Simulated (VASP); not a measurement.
# Ca2CuO3: convergence with the speed settings and smearing

A convergence test on Ca2CuO3: the speed settings and smearing. The series runs use LDA. The speed settings tried: KPAR = 1, NCORE = 1; KPAR = 1, NCORE = 2; KPAR = 1, NCORE = 8; KPAR = 2, NCORE = 1; KPAR = 2, NCORE = 4; KPAR = 8, NCORE = 1; LREAL = Auto; NSIM = 1; NSIM = 8; ALGO = Fast; ISYM = 0; PREC = Normal; LPLANE = .FALSE.. The smearing tried: ISMEAR = -1, SIGMA = 0.01; ISMEAR = -1, SIGMA = 0.05; ISMEAR = -1, SIGMA = 0.1; ISMEAR = -1, SIGMA = 0.2; ISMEAR = -1, SIGMA = 0.5; ISMEAR = 1, SIGMA = 0.01; ISMEAR = 1, SIGMA = 0.05; ISMEAR = 1, SIGMA = 0.1; ISMEAR = 1, SIGMA = 0.2; ISMEAR = 1, SIGMA = 0.5; ISMEAR = -5. The start is a cell from a database of measured crystal structures.

Calculated with VASP 6.6.1; LDA, no spin polarisation; plane waves and PAW (Ca_sv, Cu, O).

## Step 1: Starting point

Symmetry: Immm, No. 71, orthorhombic system. The conventional cell has a = 3.259 Å, b = 3.779 Å, c = 12.239 Å, α = 90.00°, β = 90.00°, γ = 90.00°. Nearest to Ca lie 7 O at 2.33 to 2.50 Å. Cu has 4 O at 1.89 to 1.96 Å nearest. Nearest to O lie 1 Cu at 1.96 Å and 5 Ca at 2.33 to 2.50 Å. Nearest to O lie 2 Cu at 1.89 Å and 4 Ca at 2.45 Å. Farther neighbours and most contacts between anions are not listed.

Coordinates:

```
Ca Cu O
1.0
    -3.25900    0.00000    0.00000
     0.00000    3.77900    0.00000
     1.62950   -1.88950   -6.11950
Ca Cu O
2 1 3
Direct
  0.65000 0.15000 0.30000
  0.35000 0.85000 0.70000
  0.00000 0.50000 0.00000
  0.84000 0.34000 0.68000
  0.16000 0.66000 0.32000
  0.00000 0.00000 0.00000
```

## Step 2: Speed settings: KPAR = 1, NCORE = 1

KPAR splits the ranks over k-points and NCORE shares a band among ranks; these and NSIM or LPLANE change the time, not the physics, while LREAL, PREC, ALGO and ISYM can move both. LDA, the lowest rung, knows the local density alone.

The input, INCAR:

```
SYSTEM = Ca2CuO3
PREC = Accurate
ENCUT = 520
EDIFF = 1E-06
NELM = 100
ISMEAR = -1
SIGMA = 0.05
LREAL = .FALSE.
ALGO = Normal
GGA = CA
NBANDS = 30
LASPH = .TRUE.
LORBIT = 11
LWAVE = .FALSE.
LCHARG = .FALSE.
KPAR = 1
NCORE = 1
ISIF = 2
```

The input, POSCAR:

```
Ca2CuO3
1.0
   -3.2590000000      0.0000000000      0.0000000000
    0.0000000000      3.7790000000      0.0000000000
    1.6295000000     -1.8895000000     -6.1195000000
Ca Cu O
2 1 3
Direct
    0.6500000000      0.1500000000      0.3000000000
    0.3500000000      0.8500000000      0.7000000000
    0.0000000000      0.5000000000      0.0000000000
    0.8400000000      0.3400000000      0.6800000000
    0.1600000000      0.6600000000      0.3200000000
    0.0000000000      0.0000000000      0.0000000000
```

The input, KPOINTS:

```
Automatic mesh
0
Gamma
7 7 7
0 0 0
```

The projector-augmented-wave data sets are Ca_sv, Cu and O (PBE family, release 64).

Run with:

```console
$ mpirun -np 8 vasp_std
```

Log:

```text
[banner, memory and clock lines left out]
running    8 mpi-ranks, on    1 nodes
 distrk:  each k-point on    8 cores,    1 groups
 distr:  one band on    1 cores,    8 groups

 POSCAR found type information on POSCAR CaCuO
 POSCAR found :  3 types and       6 ions
|                                                                             |
|           W    W    AA    RRRRR   N    N  II  N    N   GGGG   !!!           |
|           W    W   A  A   R    R  NN   N  II  NN   N  G    G  !!!           |
|           W    W  A    A  R    R  N N  N  II  N N  N  G       !!!           |
|           W WW W  AAAAAA  RRRRR   N  N N  II  N  N N  G  GGG   !            |
|           WW  WW  A    A  R   R   N   NN  II  N   NN  G    G                |
|           W    W  A    A  R    R  N    N  II  N    N   GGGG   !!!           |
|                                                                             |
|     For optimal performance we recommend to set                             |
|       NCORE = 2 up to number-of-cores-per-socket                            |
|     NCORE specifies how many cores store one orbital (NPAR=cpu/NCORE).      |
|     This setting can greatly improve the performance of VASP for DFT.       |
|     The default, NCORE=1 might be grossly inefficient on modern             |
|     multi-core architectures or massively parallel machines. Do your        |
|     Unfortunately you need to use the default for GW and RPA                |
|     calculations (for HF NCORE is supported but not extensively tested      |
|     yet).                                                                   |
|                                                                             |

|                                                                             |
|               ----> ADVICE to this user running VASP <----                  |
|                                                                             |
|     You enforced a specific xc type in the INCAR file but a different       |
|     [... a line on the potential file left out ...]
|     I HOPE YOU KNOW WHAT YOU ARE DOING!                                     |
|                                                                             |

 LDA part: xc-table for (Slater(with rela. corr.)+CA(PZ))
 , standard interpolation
|                                                                             |
|           W    W    AA    RRRRR   N    N  II  N    N   GGGG   !!!           |
|           W    W   A  A   R    R  NN   N  II  NN   N  G    G  !!!           |
|           W    W  A    A  R    R  N N  N  II  N N  N  G       !!!           |
|           W WW W  AAAAAA  RRRRR   N  N N  II  N  N N  G  GGG   !            |
|           WW  WW  A    A  R   R   N   NN  II  N   NN  G    G                |
|           W    W  A    A  R    R  N    N  II  N    N   GGGG   !!!           |
|                                                                             |
|     The number of bands has been changed from the values supplied in        |
|     The orbitals not found in the WAVECAR file will be initialized with     |
|     random numbers, which is usually adequate. For correlated               |
|     calculations, however, you should redo the groundstate calculation.     |
|     I found NBANDS = 30. Now, NBANDS = 32.                                  |
|                                                                             |

 POSCAR, INCAR and KPOINTS ok, starting setup
 FFT: planning ... GRIDC
 FFT: planning ... GRID_SOFT
 FFT: planning ... GRID
 WAVECAR not read
 entering main loop
       N       E                     dE             d eps       ncg     rms          rms(c)
DAV:   1     0.516648794112E+03    0.51665E+03   -0.23522E+04  4120   0.178E+03
DAV:   2     0.161328249040E+02   -0.50052E+03   -0.47144E+03  4400   0.468E+02
DAV:   3    -0.462124892448E+02   -0.62345E+02   -0.60760E+02  6336   0.151E+02
DAV:   4    -0.490011113679E+02   -0.27886E+01   -0.27581E+01  6024   0.317E+01
DAV:   5    -0.491807708598E+02   -0.17966E+00   -0.17946E+00  6496   0.659E+00    0.240E+01
DAV:   6    -0.511160592911E+02   -0.19353E+01   -0.13837E+02  5464   0.176E+02    0.194E+01
DAV:   7    -0.408342156577E+02    0.10282E+02   -0.31767E+01  5904   0.937E+01    0.645E+00
DAV:   8    -0.403815836709E+02    0.45263E+00   -0.48045E+00  6424   0.482E+01    0.243E+00
DAV:   9    -0.403854265651E+02   -0.38429E-02   -0.94042E-01  5992   0.864E+00    0.781E-01
DAV:  10    -0.403825846256E+02    0.28419E-02   -0.96934E-02  7272   0.184E+00    0.481E-01
DAV:  11    -0.403815470079E+02    0.10376E-02   -0.37789E-02  5264   0.583E+00    0.388E-01
DAV:  12    -0.403792523004E+02    0.22947E-02   -0.10887E-02  6968   0.318E+00    0.597E-02
DAV:  13    -0.403792566537E+02   -0.43533E-05   -0.12796E-03  5960   0.269E-01    0.429E-02
DAV:  14    -0.403792436168E+02    0.13037E-04   -0.48295E-04  5632   0.170E-01    0.246E-02
DAV:  15    -0.403792371755E+02    0.64413E-05   -0.54967E-05  5664   0.556E-02    0.104E-02
DAV:  16    -0.403792362015E+02    0.97393E-06   -0.66998E-06  5416   0.194E-02
   1 F= -.40379236E+02 E0= -.40374055E+02  d E =-.103620E-01
```

The job ended after 41 s (8 MPI ranks of AMD EPYC 7R43, shared host; peak memory 1 GiB; 5.3 min of CPU time).

The logs omit lines about the potential files and the build; timing stands in the text.

From OUTCAR (step 2):

```text
ion  position               nearest neighbor table
   1  0.650  0.150  0.300-   4 2.33   6 2.45   6 2.45   5 2.50   5 2.50   5 2.50   5 2.50
   2  0.350  0.850  0.700-   5 2.33   6 2.45   6 2.45   4 2.50   4 2.50   4 2.50   4 2.50
   3  0.000  0.500  0.000-   6 1.89   6 1.89   4 1.96   5 1.96
   4  0.840  0.340  0.680-   3 1.96   1 2.33   2 2.50   2 2.50   2 2.50   2 2.50
   5  0.160  0.660  0.320-   3 1.96   2 2.33   1 2.50   1 2.50   1 2.50   1 2.50
   6  0.000  0.000  0.000-   3 1.89   3 1.89   2 2.45   1 2.45   1 2.45   2 2.45

  LATTYP: Found a body centered orthorhombic cell.
 ALAT       =     3.2590000000
 B/A-ratio  =     1.1595581467
 C/A-ratio  =     3.7554464560

 Subroutine GETGRP returns: Found  8 space group operations
 (whereof  8 operations were pure point group operations)

The static configuration has the point symmetry D_2h.

 Found     64 irreducible k-points:

   k-points           NKPTS =     64   k-points in BZ     NKDIM =     64   number of bands    NBANDS=     32

   dimension x,y,z NGX =    24 NGY =   28 NGZ =   50
   dimension x,y,z NGXF=    48 NGYF=   56 NGZF=  100

   ENCUT  =  520.0 eV  38.22 Ry    6.18 a.u.   6.06  7.03 12.29*2*pi/ulx,y,z

   NELECT =      49.0000    total number of electrons

 k-points in reciprocal lattice and weights: Automatic mesh
   0.00000000  0.00000000  0.00000000       0.003
   0.14285714  0.00000000  0.00000000       0.012
   0.28571429  0.00000000 -0.00000000       0.012
   0.42857143  0.00000000  0.00000000       0.012
   0.00000000  0.14285714 -0.00000000       0.012
   0.14285714  0.14285714 -0.00000000       0.023
   0.28571429  0.14285714  0.00000000       0.023
   0.42857143  0.14285714  0.00000000       0.023
  -0.42857143  0.14285714 -0.00000000       0.023
[...]
0.14285714  0.00000000  0.42857143       0.006
   0.00000000  0.14285714  0.42857143       0.006

 average (electrostatic) potential at core
       1 -43.3963       2 -43.3963       3 -66.8742       4 -70.0363       5 -70.0363
       6 -70.5951

 E-fermi :   4.3273

 k-point     1 :       0.0000    0.0000    0.0000
  band No.  band energies     occupation
    ...
     21       2.2718      2.00000
     22       2.3387      2.00000
     23       2.4613      2.00000
     24       2.6401      2.00000
     25       2.7465      2.00000
     26       6.0716      0.00000
     27       7.2332      0.00000
     28       7.6403      0.00000
     29       9.1813      0.00000
     30       9.4362      0.00000
    ...

 k-point     2 :       0.1429    0.0000    0.0000
  band No.  band energies     occupation
    ...
     21       2.0560      2.00000
     22       2.1054      2.00000
     23       2.2936      2.00000
     24       2.5029      2.00000
     25       2.7089      2.00000
     26       6.5273      0.00000
     27       7.6818      0.00000
     28       8.1942      0.00000
     29       9.2696      0.00000
     30       9.7818      0.00000
    ...

 k-point     3 :       0.2857    0.0000   -0.0000
  band No.  band energies     occupation
    ...
     21       1.8115      2.00000
     22       2.0352      2.00000
     23       2.1515      2.00000
     24       2.1874      2.00000
     25       2.8734      2.00000
     26       7.3516      0.00000
     27       8.6660      0.00000
     28       9.3396      0.00000
     29       9.4916      0.00000
     30      10.1539      0.00000
    ...

  Total       -2.7432689     -3.6058467     -4.6725944      0.0000000      0.0000000      0.0000000
  in kB      -58.3178865    -76.6550283    -99.3325240      0.0000000      0.0000000      0.0000000
  external PRESSURE =     -78.1018129 kB  Pullay stress =       0.0000000 kB

  energy-cutoff  :      520.00
  volume of cell :       75.37
      direct lattice vectors                 reciprocal lattice vectors
    -3.259000000  0.000000000  0.000000000    -0.306842590  0.000000000 -0.081706022
     0.000000000  3.779000000  0.000000000     0.000000000  0.264620270 -0.081706022
     1.629500000 -1.889500000 -6.119500000     0.000000000  0.000000000 -0.163412043

 POSITION                                       TOTAL-FORCE (eV/Angst)
 -----------------------------------------------------------------------------------
     -1.62950      0.00000     -1.83585         0.000000      0.000000      0.142110
      0.00000      1.88950     -4.28365        -0.000000     -0.000000     -0.142110
      0.00000      1.88950      0.00000         0.000000      0.000000      0.000000
     -1.62950      0.00000     -4.16126        -0.000000      0.000000     -0.124898
      0.00000      1.88950     -1.95824         0.000000     -0.000000      0.124898
      0.00000      0.00000      0.00000        -0.000000      0.000000      0.000000
 -----------------------------------------------------------------------------------
    total drift:                               -0.000000      0.000000      0.000000

  FREE ENERGIE OF THE ION-ELECTRON SYSTEM (eV)
  ---------------------------------------------------
  free  energy   TOTEN  =       -40.3792362015 eV

  energy  without entropy=      -40.3688742110  energy(sigma->0) =      -40.37405521

 total charge
# of ion       s       p       d       tot
------------------------------------------
    1        2.032   5.862   0.290   8.185
    2        2.032   5.862   0.290   8.185
    3        0.431   0.469   9.139  10.040
    4        1.540   3.399   0.000   4.939
    5        1.540   3.399   0.000   4.939
    6        1.548   3.432   0.000   4.980
--------------------------------------------------
tot          9.124  22.424   9.720  41.268

[... 3 further parts left out ...]
```

This run has no spin polarisation, although Cu can carry a moment. Its electron count is odd, so without a moment it is a metal by construction. The PAW data sets were made with PBE, though LDA sets exist; this is a small mismatch. Oxides and halides of Cu are often magnetic insulators, and a metal at this level, without U or exact exchange, may be an artefact.

This step gave:

* SCF cycles: 16
* electrons: 49
* bands: 32
* irreducible k-points: 64
* symmetry operations: 8
* free energy (TOTEN): -40.38 eV
* energy at zero smearing: -40.37 eV
* Fermi energy: 4.327 eV
* pressure: -7.810 GPa
* metallic: yes

The series starts at -6.7290 eV an atom and -7.81 GPa, after 16 cycles in 41 s.

## Step 3: Speed settings: KPAR = 1, NCORE = 2

INCAR, as its differences from that of step 2:

```diff
@@ -16,3 +16,3 @@
 KPAR = 1
-NCORE = 1
+NCORE = 2
 ISIF = 2
```

POSCAR is that of step 2.

KPOINTS is that of step 2.

Run with:

```console
$ mpirun -np 8 vasp_std
```

Log:

```text
[banner, memory and clock lines left out]
running    8 mpi-ranks, on    1 nodes
[...]
[... a notice as in an earlier step ...]

 LDA part: xc-table for (Slater(with rela. corr.)+CA(PZ))
 , standard interpolation
 [... a notice as in an earlier step ...]

 POSCAR, INCAR and KPOINTS ok, starting setup
[...]
entering main loop
       N       E                     dE             d eps       ncg     rms          rms(c)
DAV:   1     0.516648794111E+03    0.51665E+03   -0.23522E+04  4120   0.178E+03
DAV:   2     0.161328249038E+02   -0.50052E+03   -0.47144E+03  4400   0.468E+02
DAV:   3    -0.462124892441E+02   -0.62345E+02   -0.60760E+02  6336   0.151E+02
DAV:   4    -0.490011113683E+02   -0.27886E+01   -0.27581E+01  6024   0.317E+01
DAV:   5    -0.491807708595E+02   -0.17966E+00   -0.17946E+00  6496   0.659E+00    0.240E+01
DAV:   6    -0.511160592907E+02   -0.19353E+01   -0.13837E+02  5464   0.176E+02    0.194E+01
DAV:   7    -0.408342156573E+02    0.10282E+02   -0.31767E+01  5904   0.937E+01    0.645E+00
DAV:   8    -0.403815836706E+02    0.45263E+00   -0.48045E+00  6424   0.482E+01    0.243E+00
[... 1 cycle as in an earlier step ...]
DAV:  10    -0.403825846250E+02    0.28419E-02   -0.96934E-02  7272   0.184E+00    0.481E-01
DAV:  11    -0.403815470074E+02    0.10376E-02   -0.37789E-02  5264   0.583E+00    0.388E-01
DAV:  12    -0.403792523007E+02    0.22947E-02   -0.10887E-02  6968   0.318E+00    0.597E-02
DAV:  13    -0.403792566536E+02   -0.43529E-05   -0.12796E-03  5960   0.269E-01    0.429E-02
DAV:  14    -0.403792436171E+02    0.13036E-04   -0.48295E-04  5632   0.170E-01    0.246E-02
DAV:  15    -0.403792371763E+02    0.64408E-05   -0.54967E-05  5664   0.556E-02    0.104E-02
DAV:  16    -0.403792362013E+02    0.97498E-06   -0.66998E-06  5416   0.194E-02
   1 F= -.40379236E+02 E0= -.40374055E+02  d E =-.103620E-01
```

The job ended after 35 s (8 MPI ranks; peak memory 0.83 GiB; 4.5 min of CPU time).

From OUTCAR (step 3):

```text
  Total       -2.7432689     -3.6058467     -4.6725943      0.0000000      0.0000000      0.0000000
  in kB      -58.3178859    -76.6550280    -99.3325237      0.0000000      0.0000000      0.0000000
  external PRESSURE =     -78.1018125 kB  Pullay stress =       0.0000000 kB

 POSITION                                       TOTAL-FORCE (eV/Angst)
 -----------------------------------------------------------------------------------
     -1.62950      0.00000     -1.83585        -0.000000      0.000000      0.142110
      0.00000      1.88950     -4.28365         0.000000     -0.000000     -0.142110
      0.00000      1.88950      0.00000         0.000000      0.000000     -0.000000
     -1.62950      0.00000     -4.16126         0.000000      0.000000     -0.124898
      0.00000      1.88950     -1.95824        -0.000000     -0.000000      0.124898
      0.00000      0.00000      0.00000         0.000000     -0.000000     -0.000000
 -----------------------------------------------------------------------------------
    total drift:                               -0.000000      0.000000      0.000000

  FREE ENERGIE OF THE ION-ELECTRON SYSTEM (eV)
  ---------------------------------------------------
  free  energy   TOTEN  =       -40.3792362013 eV

  energy  without entropy=      -40.3688742108  energy(sigma->0) =      -40.37405521

[... 2 parts as in an earlier step ...]

[... 1 further part left out ...]
[key lines of the parts left out:]
E-fermi :   4.3273
```

Against the first of the series the energy stays within 0.01 meV an atom and the pressure within 0.01 GPa, after 16 cycles in 35 s.

## Step 4: Speed settings: KPAR = 1, NCORE = 8

INCAR, as its differences from that of step 3:

```diff
@@ -16,3 +16,3 @@
 KPAR = 1
-NCORE = 2
+NCORE = 8
 ISIF = 2
```

POSCAR is that of step 3.

KPOINTS is that of step 3.

Run with:

```console
$ mpirun -np 8 vasp_std
```

Log:

```text
[banner, memory and clock lines left out]
running    8 mpi-ranks, on    1 nodes
[...]
[... a notice as in an earlier step ...]

 [... a notice as in an earlier step ...]

 LDA part: xc-table for (Slater(with rela. corr.)+CA(PZ))
 , standard interpolation
 POSCAR, INCAR and KPOINTS ok, starting setup
[...]
entering main loop
       N       E                     dE             d eps       ncg     rms          rms(c)
DAV:   1     0.528401162216E+03    0.52840E+03   -0.23775E+04  3880   0.190E+03
DAV:   2     0.272150982544E+02   -0.50119E+03   -0.48128E+03  3974   0.492E+02
DAV:   3    -0.453573864003E+02   -0.72572E+02   -0.70303E+02  6248   0.165E+02
DAV:   4    -0.489462667909E+02   -0.35889E+01   -0.35450E+01  5434   0.368E+01
[...]
DAV:  15    -0.403792374239E+02    0.11145E-05   -0.50073E-05  5644   0.512E-02    0.106E-02
DAV:  16    -0.403792361546E+02    0.12693E-05   -0.57349E-06  4926   0.264E-02    0.463E-03
DAV:  17    -0.403792357898E+02    0.36477E-06   -0.14585E-06  3264   0.155E-02
   1 F= -.40379236E+02 E0= -.40374054E+02  d E =-.103635E-01
```

Elapsed: 37 s, on 8 MPI ranks; peak memory 0.71 GiB; 4.8 min of CPU time.

OUTCAR, selected parts (step 4):

```text
  Total       -2.7395274     -3.6043579     -4.6713001     -0.0000000      0.0000000      0.0000000
  in kB      -58.2383470    -76.6233779    -99.3050100     -0.0000000      0.0000000      0.0000000
  external PRESSURE =     -78.0555783 kB  Pullay stress =       0.0000000 kB

 POSITION                                       TOTAL-FORCE (eV/Angst)
 -----------------------------------------------------------------------------------
     -1.62950      0.00000     -1.83585         0.000000     -0.000000      0.142406
      0.00000      1.88950     -4.28365         0.000000      0.000000     -0.142406
      0.00000      1.88950      0.00000         0.000000      0.000000      0.000000
     -1.62950      0.00000     -4.16126         0.000000      0.000000     -0.125282
      0.00000      1.88950     -1.95824         0.000000     -0.000000      0.125282
      0.00000      0.00000      0.00000         0.000000     -0.000000      0.000000
 -----------------------------------------------------------------------------------
    total drift:                               -0.000000      0.000000      0.000000

  FREE ENERGIE OF THE ION-ELECTRON SYSTEM (eV)
  ---------------------------------------------------
  free  energy   TOTEN  =       -40.3792357898 eV

  energy  without entropy=      -40.3688722725  energy(sigma->0) =      -40.37405403

[... 1 part as in an earlier step ...]

[... 2 further parts left out ...]
[key lines of the parts left out:]
E-fermi :   4.3269
```

Against the first of the series the energy stays within 0.01 meV an atom and the pressure within 0.01 GPa, after 17 cycles in 37 s.

[end of part 1 of 5]

[Lines on the potential files, build, host, timing and source positions are cut from VASP's logs without a mark.]

[Logs are printed without paths, hosts, clocks, repeated set-up lines and the standing remarks that a program may print on its own settings, such as how far it seeks lower states.]

[Hosts, paths, dates, database ids (printed as entryN), source tags and the programs' standing remarks are cut or masked in the printed files.]

[A measured line is paired with the nearest computed mode of its activity, which favours agreement.]

[In band tables of VASP the shares of atoms and orbitals are scaled to a sum of 1 inside the atoms' spheres.]
